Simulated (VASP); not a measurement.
Calculation: PBE GGA, VASP's PBE PAW potentials (set 64) (plane waves; VASP).

The input files of a VASP run:

**KPOINTS**
```
Regular mesh
0
gamma
8 8 2
0 0 0
```

POSCAR:
```
MoSe2
1
    1.6334009360    -2.8291344103    -0.0000000000
    1.6334009360     2.8291344103     0.0000000000
    0.0000000000     0.0000000000    12.5821888677
Mo Se
2 4
Direct
  0.3333330000   0.6666670000   0.2500000000
  0.6666670000   0.3333330000   0.7500000000
  0.3333330000   0.6666670000   0.8833512711
  0.6666670000   0.3333330000   0.3833512711
  0.6666670000   0.3333330000   0.1166487289
  0.3333330000   0.6666670000   0.6166487289
```

**INCAR**
```
! general
SYSTEM  = MoSe2
PREC    = Accurate
ENCUT   = 500   ! plane-wave cut-off (eV)
LREAL   = .False.   ! projection in real space or not
LASPH   = .True.   ! aspherical one-centre terms

! electronic loop
EDIFF   = 1E-6   ! SCF stop (eV)
NELM    = 100
ALGO    = Normal   ! blocked Davidson
LMAXMIX = 4   ! l cut-off of mixed one-centre charges

! smearing
ISMEAR  = 0   ! Gaussian
SIGMA   = 0.05   ! width (eV)

! functional
GGA     = PE

! ions
IBRION  = 2   ! conjugate gradients
NSW     = 40
ISIF    = 3   ! ions, shape and volume
EDIFFG  = -0.02   ! ionic stop
PSTRESS = 100   ! kbar

! output
LWAVE   = .False.
LCHARG  = .False.
```

POTCAR, in this order: Mo_sv Se (PBE.64 set). Program: vasp_std.

Energy and stress use the plane-wave basis of the starting cell. Without a dispersion term in the relaxation, distances and binding between the weakly bound layers, chains or molecules are unreliable, and so is what depends on them.

Estimate the energy per atom (σ→0), volume per atom.

```yaml
energy per atom (σ→0): -6.573 eV/atom
volume_per_atom: 18.26 Å^3/atom
```

File OSZICAR:
```
...
DAV:   2    -0.394400177834E+02    0.13994E-01   -0.10936E-01  1386   0.210E+00    0.352E-01
DAV:   3    -0.394363500761E+02    0.36677E-02   -0.36722E-02  1407   0.785E-01    0.265E-01
DAV:   4    -0.394352091191E+02    0.11410E-02   -0.57717E-03  1446   0.446E-01    0.673E-02
DAV:   5    -0.394352182913E+02   -0.91723E-05   -0.57325E-04  1450   0.141E-01    0.911E-02
DAV:   6    -0.394352284620E+02   -0.10171E-04   -0.12448E-04  1490   0.619E-02    0.168E-02
DAV:   7    -0.394352255127E+02    0.29492E-05   -0.28094E-05  1451   0.353E-02    0.142E-02
DAV:   8    -0.394352256782E+02   -0.16542E-06   -0.25968E-06  1085   0.992E-03
   9 F= -.32596000E+02 E0= -.32596000E+02  d E =-.466785E-03
```

The compound is MoSe2 in the 2H layered structure. This run relaxes it under an external pressure of 10 GPa. F and E0 in the last line of OSZICAR therefore include the pressure–volume term (an enthalpy), while the energy per atom leaves it out. Symmetry was kept, so distortions that lower it aren't found.
